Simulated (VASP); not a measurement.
SiSnF2: single point with PBE+D3(BJ)

The system is SiSnF2, a slab with vacuum.

```
Si Sn F
1.0
     4.44310    0.00000    0.00000
    -2.22155    3.84784    0.00000
     0.00000    0.00000   32.00000
Si Sn F
1 1 2
Direct
  0.33333 0.66667 0.51067
  0.66667 0.33333 0.48976
  0.33333 0.66667 0.56184
  0.66667 0.33333 0.42898
```

The cell was built by a generator and needn't be a form met in nature.

```
Program             : VASP 6.6.1
Task                : single point
Functional          : PBE
Dispersion          : D3(BJ)
Potentials or basis : VASP PAW PBE potentials, release 64 (Si, Sn_d, F)
Cutoff              : 520 eV
k mesh              : 9 × 9 × 1
Occupations         : gaussian, width 0.02 eV
Spin                : no spin polarisation
```

```json
{
  "Largest force": "0.190 eV/Å",
  "Band gap on the k mesh": "0.40 eV, direct",
  "Dispersion energy per atom": "-0.085 eV"
}
```

Forces on the atoms (eV/Å):
```
Si   0.000  0.000 -0.189
Sn   0.000  0.000  0.159
F    0.000  0.000  0.190
F    0.000  0.000 -0.160
```

Levels at points of the mesh, in eV from the valence-band top:
```csv
k point,band 12,band 13,band 14,band 15,band 16,band 17,band 18,band 19,band 20,band 21
"(0.00, 0.00, 0.00)",-4.18,-3.14,-3.14,0.00,0.00,0.40,1.86,3.55,3.55,5.25
```

It took 4 min on 1 thread of AMD EPYC 9R45 (Zen 5), on a shared host, peak memory 0.7 GiB.

Caveat: spin-orbit coupling is left out, which moves the levels of the heavy elements. As with any semilocal functional, this PBE gap is likely too small.
